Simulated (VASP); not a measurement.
# Pt16I in VASP: single point with PBE

Aim: the single point of Pt16I with PBE.

Program: VASP 6.6.1. These are calculated values, not measurements. Logs are shortened: lines on timing, memory, paths and dates and some standing lists are left out, and cuts for length are marked.

## Step 1: The cell of the first run

The cell holds a slab with vacuum, 17 atoms: a = 5.544 Å, b = 5.544 Å, c = 27.793 Å, α = 90.00°, β = 90.00°, γ = 60.00°.

## Step 2: Single point, PBE

INCAR reads:

```
SYSTEM = Pt16I
ALGO     = Normal         ! electronic algorithm
DIPOL    = 0.5 0.5 0.460
EDIFF    = 1E-7           ! SCF threshold, eV
ENCUT    = 520            ! plane-wave cutoff, eV
GGA      = PE             ! functional
IDIPOL   = 3            
ISIF     = 2              ! what is computed and relaxed
ISMEAR   = -1             ! smearing method
LASPH    = .TRUE.         ! aspherical terms in the spheres
LCHARG   = .FALSE.        ! write CHGCAR
LDIPOL   = .TRUE.       
LREAL    = Auto         
LWAVE    = .FALSE.        ! write WAVECAR
NBANDS   = 98             ! bands
NELM     = 60             ! most SCF steps
PREC     = Accurate       ! precision mode
SIGMA    = 0.1            ! smearing width, eV
```

KPOINTS reads:

```
k-points
0
G
  6 6 1
  0 0 0
```

POSCAR reads:

```
Pt16I
1.0
    5.5437171645      0.0000000001      0.0000000000
    2.7718585822      4.8009998959      0.0000000000
    0.0000000000      0.0000000000     27.7929934536
Pt I
16 1
Direct
    0.0000000000      0.0000000000      0.3238226215
    0.1666666667      0.1666666667      0.4052536865
    0.3333333333      0.3333333333      0.4878583035
    0.0000000000      0.0000000000      0.5748967167
    0.0000000000      0.5000000000      0.3238226215
    0.1666666667      0.6666666667      0.4052536865
    0.3321796290      0.8339101855      0.4885174149
   -0.0002556934      0.5001278467      0.5717697978
    0.5000000000      0.0000000000      0.3238226215
    0.6666666667      0.1666666667      0.4052536865
    0.8339101855      0.3321796290      0.4885174149
    0.5001278467     -0.0002556934      0.5717697978
    0.5000000000      0.5000000000      0.3238226215
    0.6666666667      0.6666666667      0.4052536865
    0.8339101855      0.8339101855      0.4885174149
    0.5001278467      0.5001278467      0.5717697978
    0.0000000000      0.0000000000      0.6678045520
```

Potentials or basis: VASP PAW PBE potentials, release 64 (Pt, I).

On the command line:

```bash
$ cat potpaw_PBE.64/Pt/POTCAR potpaw_PBE.64/I/POTCAR > POTCAR
$ mpirun -np 1 vasp_std > vasp.out
```

OUTCAR:

```text
SYSTEM = Pt16I
   EDIFF = 1E-7
   ENCUT = 520
   GGA = PE
   ISIF = 2
   ISMEAR = -1
   LASPH = .TRUE.
   LREAL = Auto
   NELM = 60
   PREC = Accurate

 ion  position               nearest neighbor table
   1  0.000  0.000  0.324-  13 2.77  13 2.77   9 2.77   9 2.77   5 2.77   5 2.77  10 2.77   6 2.77
                             2 2.77
   2  0.167  0.167  0.405-  14 2.77  14 2.77  10 2.77  10 2.77   6 2.77   6 2.77   9 2.77   5 2.77
                             1 2.77   3 2.80  11 2.81   7 2.81
   3  0.333  0.333  0.488-  11 2.77   7 2.77  15 2.77  15 2.77  11 2.77   7 2.77   2 2.80  10 2.80
                             6 2.80   8 2.83  12 2.83  16 2.83
   4  0.000  0.000  0.575-  17 2.58  16 2.77  16 2.77  12 2.77  12 2.77   8 2.77   8 2.77   7 2.88
                            11 2.88  15 2.88
   5  0.000  0.500  0.324-   9 2.77   9 2.77  13 2.77  13 2.77   1 2.77   1 2.77  14 2.77   2 2.77
                             6 2.77
   6  0.167  0.667  0.405-  10 2.77  10 2.77  14 2.77  14 2.77   2 2.77   2 2.77  13 2.77   1 2.77
                             5 2.77   3 2.80   7 2.81  15 2.81
   7  0.332  0.834  0.489-  11 2.76  15 2.76   3 2.77   3 2.77  11 2.78  15 2.78   6 2.81   2 2.81
                            16 2.81  12 2.81  14 2.82   4 2.88
   8  1.000  0.500  0.572-  12 2.77  16 2.77   4 2.77   4 2.77  12 2.77  16 2.77  15 2.81  11 2.81
                             3 2.83
   9  0.500  0.000  0.324-   5 2.77   5 2.77   1 2.77   1 2.77  13 2.77  13 2.77   2 2.77  14 2.77
                            10 2.77
  10  0.667  0.167  0.405-   6 2.77   6 2.77   2 2.77   2 2.77  14 2.77  14 2.77   1 2.77  13 2.77
                             9 2.77   3 2.80  11 2.81  15 2.81
  11  0.834  0.332  0.489-   7 2.76  15 2.76   3 2.77   3 2.77   7 2.78  15 2.78  10 2.81   2 2.81
                            16 2.81   8 2.81  14 2.82   4 2.88
  12  0.500  1.000  0.572-   8 2.77  16 2.77   4 2.77   4 2.77   8 2.77  16 2.77  15 2.81   7 2.81
                             3 2.83
  13  0.500  0.500  0.324-   1 2.77   1 2.77   5 2.77   5 2.77   9 2.77   9 2.77   6 2.77  10 2.77
                            14 2.77
  14  0.667  0.667  0.405-   2 2.77   2 2.77   6 2.77   6 2.77  10 2.77  10 2.77   5 2.77   9 2.77
                            13 2.77  15 2.82   7 2.82  11 2.82
  15  0.834  0.834  0.489-   7 2.76  11 2.76   3 2.77   3 2.77   7 2.78  11 2.78   6 2.81  10 2.81
                            12 2.81   8 2.81  14 2.82   4 2.88
  16  0.500  0.500  0.572-   8 2.77  12 2.77   4 2.77   4 2.77   8 2.77  12 2.77  11 2.81   7 2.81
                             3 2.83
  17  0.000  0.000  0.668-   4 2.58

  LATTYP: Found a hexagonal cell.
 ALAT       =     5.5437171645
 C/A-ratio  =     5.0134219746

  Lattice vectors:

 A1 = (  -2.7718585822,  -4.8009998959,   0.0000000000)
 A2 = (   5.5437171645,   0.0000000001,   0.0000000000)
 A3 = (   0.0000000000,   0.0000000000,  27.7929934536)

Analysis of symmetry for initial positions (statically):
=====================================================================
 Subroutine PRICEL returns:
 Original cell was already a primitive cell.

 Routine SETGRP: Setting up the symmetry group for a
 hexagonal supercell.
[... 154 lines left out ...]
  Thomas-Fermi vector in A             =   2.128953
   LORBIT       =      0    0 simple, 1 ext, 2 COOP (PROOUT), +10 PAW based schemes
   GGA     = PE    functional components
   LHFCALC =     F    Hartree Fock is set to
   AEXX    =    0.0000 exact exchange contribution
   IVDW    =     0    specifies the selected vdW correction
   LEPSILON=     F    determine dielectric tensor
   LRPA    =     F    only Hartree local field effects (RPA)
 non-spin polarized calculation
  energy-cutoff  :      520.00
  volume of cell :      739.72
 maximum number of plane-waves:     19981
 NGX is ok and might be reduce to    42
   NGX = 21   NGY = 21   NGZ =103

 dipolmoment           0.000000      0.000000      0.003535 electrons x Angstroem

 number of electron     167.0000022 magnetization

 dipolmoment           0.000000      0.000000     -0.026059 electrons x Angstroem

 Free energy of the ion-electron system (eV)
  ---------------------------------------------------
  ext. energy  EPLUGINS =         0.00000000
  ---------------------------------------------------
  free energy    TOTEN  =       -95.66645328 eV

  energy without entropy =      -94.75292785  energy(sigma->0) =      -95.20969056

 E-fermi :   0.3010     XC(G=0):  -5.5618

 val. band max:        0.2920078312   @ k =   0.5000   0.1667   0.0000
 cond. band min:       0.3164602418   @ k =   0.3333   0.0000   0.0000
 fundamental gap:      0.0244524106
 Fermi energy:         0.3010115828

 k-point     1 :       0.0000    0.0000    0.0000
  band No.  band energies     occupation
      1     -11.7792      2.00000
      2      -9.1840      2.00000
      3      -7.9221      2.00000
      4      -6.8233      2.00000
      5      -6.7218      2.00000
      6      -6.4257      2.00000
[... 675 lines left out ...]
     94       3.1698      0.00000
     95       3.1903      0.00000
 [bands above 95 left out]

------------------------ aborting loop because EDIFF is reached ----------------------------------------

 vacuum level on the upper side and lower side of the slab       (xc-potential included)        -0.152         0.007

  FORCE on cell =-STRESS in cart. coord.  units (eV):
  Direction    XX          YY          ZZ          XY          YZ          ZX
  --------------------------------------------------------------------------------------
  -------------------------------------------------------------------------------------
  Total       -6.1702260     -6.1702260      3.7974404     -0.0000000      0.0000000     -0.0000000
  in kB      -13.3642184    -13.3642184      8.2249538     -0.0000000      0.0000000     -0.0000000
  external PRESSURE =      -6.1678277 kB  Pullay stress =       0.0000000 kB

 VOLUME and BASIS-vectors are now :
 -----------------------------------------------------------------------------
  energy-cutoff  :      520.00
  volume of cell :      739.72
      direct lattice vectors                 reciprocal lattice vectors
     5.543717165  0.000000000  0.000000000     0.180384383 -0.104144972  0.000000000
     2.771858582  4.800999896  0.000000000    -0.000000000  0.208289944  0.000000000
     0.000000000  0.000000000 27.792993454     0.000000000  0.000000000  0.035980291

 POSITION                                       TOTAL-FORCE (eV/Angst)
 -----------------------------------------------------------------------------------
      0.00000      0.00000      9.00000        -0.000000      0.000000     -0.468401
      1.38593      0.80017     11.26321        -0.023993     -0.013852      0.542431
      2.77186      1.60033     13.55904        -0.000000      0.000000      0.009428
      0.00000      0.00000     15.97810        -0.000000      0.000000      0.019939
      1.38593      2.40050      9.00000         0.033214     -0.019176     -0.500851
      2.77186      3.20067     11.26321        -0.000000      0.027704      0.542431
[... 9 lines left out ...]
      4.15885      2.40111     15.89119        -0.000840     -0.000485     -0.024127
      0.00000      0.00000     18.56029        -0.000000      0.000000     -0.030554
 -----------------------------------------------------------------------------------
    total drift:                               -0.000000     -0.000000      0.018569

  FREE ENERGIE OF THE ION-ELECTRON SYSTEM (eV)
  ---------------------------------------------------
  free  energy   TOTEN  =       -95.6664532825 eV

  energy  without entropy=      -94.7529278473  energy(sigma->0) =      -95.20969056

 vacuum level on the upper side and lower side of the slab         5.761         5.923
```

stdout:

```text
POSCAR found type information on POSCAR PtI
 POSCAR found :  2 types and      17 ions
 scaLAPACK will be used
 LDA part: xc-table for (Slater+PW92), standard interpolation
 POSCAR, INCAR and KPOINTS ok, starting setup
 FFT: planning ... GRIDC
 FFT: planning ... GRID_SOFT
 FFT: planning ... GRID
 WAVECAR not read
 entering main loop
```

It took 51 min on 1 thread of Intel Xeon Platinum 8175M at 2.50GHz (Skylake/Cascade Lake), shared host; peak memory 0.92 GiB.

Results:

* Free energy: -95.6665 eV
* Largest force: 0.543 eV/Å
* Band gap on the k mesh: zero (an odd number of electrons rules out a gap without spin polarisation)

Forces on the atoms (eV/Å):
```
Pt   0.000  0.000 -0.468
Pt  -0.024 -0.014  0.542
Pt   0.000  0.000  0.009
Pt   0.000  0.000  0.020
Pt   0.033 -0.019 -0.501
Pt   0.000  0.028  0.542
Pt   0.000  0.000  0.007
Pt   0.001  0.000 -0.024
Pt   0.000  0.038 -0.501
Pt   0.024 -0.014  0.542
Pt   0.000  0.000  0.007
Pt   0.000  0.001 -0.024
Pt  -0.033 -0.019 -0.501
Pt   0.000  0.000  0.395
Pt   0.000  0.000  0.007
Pt  -0.001  0.000 -0.024
I    0.000  0.000 -0.031
```

Caveat: spin-orbit coupling is left out, which moves the levels of the heavy elements.

The gap in the log of VASP goes by the Fermi energy; the results here count the filled bands.